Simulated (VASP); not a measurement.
Input of a VASP 6.6.1 run:

The input INCAR:

```
SYSTEM = NaInTe
PREC = Accurate
ENCUT = 520
EDIFF = 1E-7
ISMEAR = -1
SIGMA = 0.05
LREAL = .FALSE.
LASPH = .TRUE.
NELM = 60
ALGO = Normal
ISIF = 2
LWAVE = .FALSE.
LCHARG = .TRUE.
GGA = PE
LELF = .TRUE.
LVHAR = .TRUE.
NBANDS = 20
```

The input KPOINTS:

```
regular mesh
0
G
  7 7 6
  0 0 0
```

File POSCAR:

```
NaInTe
1.0
    4.7534750500      0.0000000000      0.0000000000
   -2.3767375200      4.1166301500      0.0000000000
    0.0000000000      0.0000000000      4.9623166800
Na In Te
1 1 1
Direct
    0.0000000000      0.0000000000      0.5000000000
    0.6666666700      0.3333333300      0.5000000000
    0.3333333300      0.6666666700      0.0000000000
```

Potentials or basis: VASP PAW PBE potentials, release 64 (Na_pv, In_d, Te).

The run is started by

```sh
$ cat potpaw_PBE.64/Na_pv/POTCAR potpaw_PBE.64/In_d/POTCAR potpaw_PBE.64/Te/POTCAR > POTCAR
$ mpirun -np 1 vasp_std > vasp.out
```

Predict the band gap on the k mesh.

none (metal or under the smearing width).

Estimate the pressure.

0.1 GPa.

Stress tensor (GPa, compression positive):
```
 4.21  0.00  0.00
 0.00  4.21  0.00
 0.00  0.00 -8.19
```

The run has no spin-orbit coupling, so splittings on Te are missing.

The PBE single point behind this (3 atoms in its input) took 33 s (wall time) on one MPI rank of Intel Xeon Platinum 8559C (Emerald Rapids). The host was shared with other jobs, which can slow a run.
